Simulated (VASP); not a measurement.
All values below come from PBE GGA, VASP's PBE PAW potentials (set 64) (plane waves; VASP).

VASP input:

**POSCAR**
```
SnS2
1
    1.8509326568    -3.2059096898    -0.0000000000
    1.8509326568     3.2059096898     0.0000000000
    0.0000000000    -0.0000000000     6.6375569317
Sn S
1 2
Direct
  1.0000000000   1.0000000000   0.0000000000
  0.3333330000   0.6666670000   0.2227193572
  0.6666670000   0.3333330000   0.7772806428
```

File KPOINTS:
```
k-points along high-symmetry lines
10
Line-mode
Reciprocal
  0.000000   0.000000   0.000000 ! GAMMA
  0.500000  -0.000000   0.000000 ! M

  0.500000  -0.000000   0.000000 ! M
  0.333333   0.333333   0.000000 ! K

  0.333333   0.333333   0.000000 ! K
  0.000000   0.000000   0.000000 ! GAMMA

  0.000000   0.000000   0.000000 ! GAMMA
  0.000000   0.000000   0.500000 ! A

  0.000000   0.000000   0.500000 ! A
  0.500000  -0.000000   0.500000 ! L

  0.500000  -0.000000   0.500000 ! L
  0.333333   0.333333   0.500000 ! H

  0.333333   0.333333   0.500000 ! H
  0.000000   0.000000   0.500000 ! A

  0.500000  -0.000000   0.500000 ! L
  0.500000  -0.000000   0.000000 ! M

  0.333333   0.333333   0.500000 ! H
  0.333333   0.333333   0.000000 ! K
```

**INCAR**
```
ALGO=Normal
EDIFF=1E-6
ENCUT=520
GGA=PE
ICHARG=11
ISMEAR=0
LASPH=.True.
LCHARG=.False.
LMAXMIX=4
LREAL=.False.
LWAVE=.False.
NELM=100
PREC=Accurate
SIGMA=0.05
SYSTEM=SnS2
```

POTCAR, in this order: Sn_d S (PBE.64 set). Program: vasp_std. Read from the step before: CHGCAR.

The resulting files:

OSZICAR:
```
       N       E                     dE             d eps       ncg     rms          rms(c)
DAV:   1     0.201759578056E+03    0.20176E+03   -0.12751E+04  3094   0.175E+03
DAV:   2     0.987431174089E+01   -0.19189E+03   -0.18785E+03  3448   0.400E+02
DAV:   3    -0.115532860964E+02   -0.21428E+02   -0.20786E+02  3887   0.125E+02
DAV:   4    -0.122646247105E+02   -0.71134E+00   -0.71051E+00  3843   0.237E+01
DAV:   5    -0.122860625793E+02   -0.21438E-01   -0.21435E-01  4804   0.406E+00
DAV:   6    -0.122863346385E+02   -0.27206E-03   -0.27205E-03  4060   0.382E-01
DAV:   7    -0.122863418943E+02   -0.72558E-05   -0.72558E-05  4846   0.619E-02
DAV:   8    -0.122863419572E+02   -0.62971E-07   -0.62983E-07  3498   0.621E-03
   1 F= -.12286342E+02 E0= -.12286342E+02  d E =-.497344E-15
```

**OUTCAR**
```
 val. band max:        2.9509691978   @ k =   0.1667   0.0000   0.0000

 cond. band min:       4.4770625415   @ k =   0.5000   0.0000   0.4444



 k-point     1 :       0.0000    0.0000    0.0000
  band No.  band energies     occupation
      1     -17.7971      2.00000
      2     -17.7971      2.00000
      3     -17.7635      2.00000
      4     -17.7393      2.00000
      5     -17.7393      2.00000
      6     -10.3247      2.00000
      7      -8.5698      2.00000
      8      -2.0737      2.00000
      9       2.4744      2.00000
     10       2.4744      2.00000
     11       2.6574      2.00000
     12       2.8185      2.00000
     13       2.8185      2.00000
     14       4.9594      0.00000
     15       6.7344      0.00000
     16       8.3793      0.00000
     17       8.3793      0.00000

 k-point     2 :       0.0556    0.0000    0.0000
  band No.  band energies     occupation
      1     -17.7987      2.00000
      2     -17.7954      2.00000
      3     -17.7623      2.00000
      4     -17.7404      2.00000
      5     -17.7392      2.00000
      6     -10.2920      2.00000
      7      -8.5467      2.00000
      8      -2.0755      2.00000
      9       2.1644      2.00000
     10       2.3529      2.00000
     11       2.6568      2.00000
     12       2.7040      2.00000
     13       2.8731      2.00000
     14       5.1561      0.00000
     15       6.9267      0.00000
     16       8.2738      0.00000
     17       8.4525      0.00000

 k-point     3 :       0.1111    0.0000    0.0000
  band No.  band energies     occupation
      1     -17.8036      2.00000
      2     -17.7909      2.00000
      3     -17.7587      2.00000
      4     -17.7433      2.00000
      5     -17.7388      2.00000
      6     -10.1944      2.00000
      7      -8.4799      2.00000
      8      -2.0899      2.00000
      9       1.5290      2.00000
     10       2.1046      2.00000
     11       2.3278      2.00000
     12       2.6783      2.00000
...
```

The density is held fixed in this step, so its total energy and stress have no physical meaning. Without a dispersion term in the relaxation, distances and binding between the weakly bound layers, chains or molecules are unreliable, and so is what depends on them. Unless said otherwise, spin-orbit coupling is left out, though it shifts the bands of the heavy elements here.

The compound is SnS2 in the 1T layered structure. It was relaxed first, which changed the volume by +16 %.
